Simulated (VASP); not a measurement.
Method: LDA (Ceperley-Alder, Perdew-Zunger), VASP's LDA PAW potentials (set 64) (plane waves; VASP).

A VASP calculation is set up with these files.

**INCAR**
```
SYSTEM  =  LiF
PREC  =  Accurate; ENCUT  =  620; LREAL  =  .FALSE.
LASPH  =  .TRUE.
EDIFF  =  1E-6; NELM  =  100; ALGO  =  Normal
ISMEAR  =  0; SIGMA  =  0.05
IBRION  =  2; NSW  =  40; ISIF  =  3
EDIFFG  =  -0.02; PSTRESS  =  450
LWAVE  =  .FALSE.; LCHARG  =  .FALSE.
```

KPOINTS:
```
Automatic mesh
0
Gamma
12 12 12
0 0 0
```

File POSCAR:
```
LiF
1
    0.0000000000     1.8149322698     1.8149322698
    1.8149322698     0.0000000000     1.8149322698
    1.8149322698     1.8149322698     0.0000000000
Li F
1 1
Direct
  0.0000000000   0.0000000000   0.0000000000
  0.5000000000   0.5000000000   0.5000000000
```

POTCAR, in this order: Li_sv F (LDA.64 set). Program: vasp_std.

Energy and stress use the plane-wave basis of the starting cell.

Problem. What does the run give for the energy per atom (σ→0), volume per atom?

Solution. 
| Property | Result |
|---|---|
| energy per atom (σ→0) | -5043 meV/atom |
| volume per atom | 5.60 Å³/atom |

OSZICAR:
```
...
       N       E                     dE             d eps       ncg     rms          rms(c)
DAV:   1    -0.101052733909E+02   -0.72974E-01   -0.42989E-01  1331   0.717E+00    0.116E+00
DAV:   2    -0.100860855561E+02    0.19188E-01   -0.85640E-02  1333   0.266E+00    0.256E-01
DAV:   3    -0.100854809369E+02    0.60462E-03   -0.10870E-03  1664   0.387E-01    0.119E-01
DAV:   4    -0.100852545128E+02    0.22642E-03   -0.22120E-04  1754   0.158E-01    0.805E-03
DAV:   5    -0.100852557186E+02   -0.12058E-05   -0.14337E-05  1377   0.478E-02    0.359E-03
DAV:   6    -0.100852564052E+02   -0.68658E-06   -0.98679E-07  1113   0.114E-02
   3 F= -.69389314E+01 E0= -.69389314E+01  d E =-.367428E-01
```

The compound is LiF in the rock salt structure. This run relaxes it under an external pressure of 45 GPa. F and E0 in the log's last line are enthalpies per cell, with the pressure–volume term; the energy per atom in the table leaves that term out. Symmetry was kept, so distortions that lower it aren't found.
